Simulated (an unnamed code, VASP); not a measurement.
**TiSe2: VASP beside the unnamed code**

Wanted: the spread between two codes on one cell, functional and k mesh. The cell is taken from a series of runs on this material, whose earlier steps may have relaxed, scaled, displaced or heated it; both programs get it as it stands.

Main program and level: unnamed code; plane waves, with VASP 6.6.1 beside it; PBEsol.

### 1. Set-up

The cell holds 3 atoms: 1 Ti and 2 Se. Its edges and angles: a = 3.570 Å, b = 3.492 Å, c = 29.927 Å, α = 90.0°, β = 90.0°, γ = 120.7°. Vacuum lies along c.

### 2. The unnamed code: zone-centre phonons, PBEsol

The unnamed code runs on its PAW soft_1 files.

Second derivatives magnify differences that forces hide, and they need a tight electronic threshold.

Contents of input.yaml:

```yaml
crystal:
  lattice:
    - [3.5700007173, 0.0, 0.0]
    - [-1.7850003587, 3.0016614687, 0.0]
    - [0.0, 0.0, 29.9272]
  atoms:
    - { symbol: Ti, position: [0.0, 0.0, 0.3341441899] }
    - { symbol: Se, position: [0.335558565, 0.67111713, 0.3852115213] }
    - { symbol: Se, position: [0.664441435, 0.32888287, 0.2830768585] }
  periodic: [true, true, false]
kpoints:
  mp_grid: { grid: [15, 15, 1] }
hamiltonian:
  xc: pbesol
  pseudopotentials: { kind: paw, paw: { folder: soft_1 }, xc_functional: pbe }
scf:
  occupations: { method: methfessel_paxton, width: 0.2 }
output:
  eigenvalues: true
phonons:
  method: dfpt
```

Launch:

```
> dft run input.yaml --threads 4 --pin off --max-ram 16384MiB --backend cpu --events-out ev --progress --plain --runs-dir out
```

Numbers of over 12 decimals in the logs are rounded to 6 here.

The log of the run:

```text
Warning: crystal.symmetry: narrowed to the stabiliser of the run's FFT grids — unitary ops 4 → 2. A phonons.method: dfpt run fills in the rows of the dynamical matrix that it does not solve by its symmetry operations, which is exact only for operations that map its FFT grids onto themselves: filled in by any other, the frequencies could depend on the order in which like atoms are typed, or, by more than the grids' own error, on where the crystal sits among the grids' points. Excluded: 2 operations. The run can therefore solve more perturbations, solve them on more k-points, or both, and cost more. [rest of the remark cut]
Engine: dft, aarch64-unknown-linux-gnu
Pseudopotentials: kind: paw
Pseudopotential: Ti, paw, valence charge 12, recommended cutoff 420 eV (normal), soft_1/Ti.paw
Pseudopotential: Se, paw, valence charge 16, recommended cutoff 420 eV (normal), soft_1/Se.paw
Functional definition: PBEsol
  exchange = pbesol_x
  correlation = pbesol_c
Crystal: 3 atoms, lattice volume = 320.698 Å³
Basis set: ecut = 420 eV, 6219 PW (Γ), exchange–correlation on 48×48×432 points (8 copies of the dense FFT grid, shifted against one another)
Bands: 27, of which v1, the nominal top of the filled ones, is band 22 counted from 1 (21 counted from 0)
Symmetry: 4 space group operations
k-points: 64 of 225 (irreducible under 2 space group operations, time reversal used)
Non-local potential: Ti, projectors of the file, l = 0: 3, l = 1: 2, l = 2: 3, l = 3: 1
Non-local potential: Se, projectors of the file, l = 0: 2, l = 1: 2, l = 2: 3, l = 3: 1
PAW form: soft (Blöchl's): semilocal exchange-correlation on the pseudo side does not see the compensation charge
PAW frozen core: Ti, regenerated for the run's functional, and the local potential with it (the file was generated under x = pbe(κ = 0.804, μ = 0.219515), c = pbe(β = 0.066725))
PAW frozen core: Se, regenerated for the run's functional, and the local potential with it (the file was generated under x = pbe(κ = 0.804, μ = 0.219515), c = pbe(β = 0.066725))
PAW one-centre angular grid: Ti, 590 points (default); XC on 64 Gauss nodes
PAW one-centre angular grid: Se, 590 points (default); XC on 64 Gauss nodes
Initial density: superposition of atomic densities (neutral atoms: chi_scale 0, normalization atom)
Initial wavefunctions: pseudopotential atomic-orbital guess
Functional: x = pbesol(κ = 0.804, μ = 0.123457), c = pbesol(β = 0.046)
SCF iter   1: F=—  HF=-13326.235707 eV  |F-HF|=—  |Δ(HF+E_count)|=         —  Δρ=2.35e-2  dr2=2.16e0  ethr=3.10e-3  ⟨swp⟩=11.4  Hψ=10148  notcnv=0
preconditioner: auto → LDOS  [metal: Δε(μ)=0.071 eV  Ē_g=7.664 eV  σ=0.200 eV  W_gap=0.30  n_scr=18 (ndim 8)  ℏωp=8.3 eV  f_vac=0.766  D(μ)=0.39/eV (n_scr^D=4)  β→1.0]
SCF iter   2: F=—  HF=-13326.970351 eV  |F-HF|=—  |Δ(HF+E_count)|=   7.35e-1  S|Δr|=    0.00e0  Δρ=4.19e-2  dr2=7.37e0  ethr=3.10e-3  ⟨swp⟩=4.2  Hψ=4897  notcnv=0  defer=6  recentre
SCF iter   3: F=—  HF=-13325.723193 eV  |F-HF|=—  |Δ(HF+E_count)|=    1.25e0  S|Δr|=    0.00e0  Δρ=9.91e-3  dr2=4.40e-1  ethr=3.10e-3  ⟨swp⟩=3.9  Hψ=4392  notcnv=0  defer=6
SCF iter   4: F=—  HF=-13325.661423 eV  |F-HF|=—  |Δ(HF+E_count)|=   6.18e-2  S|Δr|=    0.00e0  Δρ=2.08e-3  dr2=1.84e-2  ethr=1.00e-3  ⟨swp⟩=2.7  Hψ=2999  notcnv=0  defer=6
SCF iter   5: F=—  HF=-13325.654647 eV  |F-HF|=—  |Δ(HF+E_count)|=   6.78e-3  S|Δr|=    0.00e0  Δρ=2.50e-4  dr2=7.56e-5  ethr=4.18e-5  ⟨swp⟩=3.1  Hψ=2885  notcnv=0  defer=6
SCF iter   6: F=—  HF=-13325.654672 eV  |F-HF|=—  |Δ(HF+E_count)|=   2.54e-5  S|Δr|=    0.00e0  Δρ=3.08e-5  dr2=4.58e-6  ethr=1.72e-7  ⟨swp⟩=4.2  Hψ=4324  notcnv=0  defer=6
SCF iter   7: F=—  HF=-13325.654670 eV  |F-HF|=—  |Δ(HF+E_count)|=   1.92e-6  S|Δr|=    0.00e0  Δρ=8.25e-6  dr2=1.37e-7  ethr=1.04e-8  ⟨swp⟩=3.0  Hψ=3465  notcnv=0  defer=6
SCF iter   8: F=—  HF=-13325.654728 eV  |F-HF|=—  |Δ(HF+E_count)|=   5.74e-5  S|Δr|=    0.00e0  Δρ=1.80e-6  dr2=7.30e-9  ethr=3.11e-10  ⟨swp⟩=3.3  Hψ=3828  notcnv=0  defer=6
SCF iter   9: F=—  HF=-13325.654728 eV  |F-HF|=—  |Δ(HF+E_count)|=   4.58e-8  S|Δr|=    0.00e0  Δρ=4.37e-7  dr2=5.95e-10  ethr=1.66e-11  ⟨swp⟩=3.3  Hψ=3751  notcnv=0  defer=6
SCF iter  10: F=-13325.654728 eV  HF=-13325.654728 eV  |F-HF|=8.60e-10  |Δ(HF+E_count)|=   6.47e-9  S|Δr|=    0.00e0  Δρ=6.32e-8  dr2=8.39e-12  ethr=1.00e-12  ⟨swp⟩=12.6  Hψ=14150  notcnv=0
SCF 1 converged in 10 iterations: F = -13325.654728 eV  dr2 = 8.39e-12
  greatest PAW one-centre occupation: 1.000 electrons in one spin orbital (limit 2), on the Se atom at site 2 (counted from 0), in its partial waves of l = 2
DFPT response loops at Γ: preconditioner auto → none (partly filled bands, converged f_vac=0.774); β = 0.50; Broyden in place of MSR1
SCF converged after 10 iterations
Stability not checked: this state was not tested for a lower state beside it, because cold or Methfessel-Paxton smearing, or corrected tetrahedra, fill the levels in a way that the test cannot read (fill_not_monotonic; see scf.lower_state_search)
Free energy (F): -13325.654728 eV
Harris-Foulkes:  -13325.654728 eV  (|F-HF|=8.60e-10)
Internal energy: -13325.656279 eV  (E = F + TS)
E sigma→0 (E₀):  -13325.655115 eV
Entropy (-TS):   0.001551 eV (0.517 meV/atom)
Fermi energy:    -5.365147 eV
Step filling:    the computed levels leave a gap of 0.0178 eV = 0.1 smearing widths at the electron count; against every level under it full and every level over it empty, smearing changes F+E_penalty+E_count by -0.070 meV and its σ→0 estimate by -0.458 meV
--- Per-component energies (eV) ---
  E_band       = -1579.944056
  E_kinetic    = 500.909152
  E_local      = -102341.411821  (includes V_loc(G=0)·N_el)
  E_nonlocal   = -644.762885
  E_hartree    = 50890.653823
  E_xc         = -284.539005
  E_vxc        = -325.772478  (∫ρ·V_xc dr)
  E_paw        = -5188.801389  (= ΣΔE_a)
  E_vpaw       = -550.213316  (= ΣTr[D̂ρ^β])
  E_aug_tail   = -0.000806  (compensation charges beyond the density's cutoff)
  E_ewald      = 43740.140364
  E_core_change = 2.156288  (= ΣΔE_core)
  E_smearing   = 0.001551  (= −TS)
  E_closure    = 0.000000  (closes the sum)
  Σ components = -13325.654728   (vs F -13325.654728, Δ=0.00e0)
--- Band table (eV; the first three rows and the last of 64) ---
  k-point 0: bands = [... 18 lower, -7.5197, -6.7603, -4.9773, -4.9533, -4.8560, -4.7524, -4.5271, -1.7684, ... 1 higher]
  k-point 1: bands = [... 18 lower, -7.6823, -6.5592, -5.4505, -5.4255, -4.7099, -4.5341, -4.2918, -1.9812, ... 1 higher]
  k-point 2: bands = [... 18 lower, -7.6506, -6.4021, -6.2732, -5.8609, -4.7809, -4.1912, -4.0696, -2.4660, ... 1 higher]
  k-point 63: bands = [... 18 lower, -8.2580, -8.0285, -7.7339, -6.9865, -4.4702, -3.9952, -3.8331, -2.7602, ... 1 higher]
--- Phonons (Γ-DFPT): 9 representative perturbations + reference, on 64 of 225 k-points (Σ response iterations 48) ---
  ASR residual: 6.501e-5 → 0.000e0 eV/Å²; symmetrization residual: 1.338e-5 eV/Å²
  The last average, over the group as it would stand without the narrowing to the FFT grids, took up to 3.599e-6 eV/Å² of the zone centre's force constants
  ASR residual per site (eV/Å²): 6.50e-5 2.27e-5 2.54e-5
  Γ frequencies (cm⁻¹): 0.00 0.00 0.00 125.98 134.06 136.19 137.69 190.86 297.82
  non-analytic LO–TO correction: not included (Born effective charges unavailable; polar crystals: no LO–TO splitting at Γ)
```

The job ended after 5.4 min (4 threads of Arm Neoverse N1, shared host; peak memory 2.1 GiB).

(Part 1 of 2 ends here.)

[Lines on the potential files, build, host, timing and source positions are cut from VASP's logs without a mark.]

[Logs are printed without paths, hosts, clocks, repeated set-up lines and the standing remarks that a program may print on its own settings, such as how far it seeks lower states.]

[Hosts, paths, dates, database ids (printed as entryN), source tags and the programs' standing remarks are cut or masked in the printed files.]

[VASP runs that did not converge can be left out without a line of their own.]
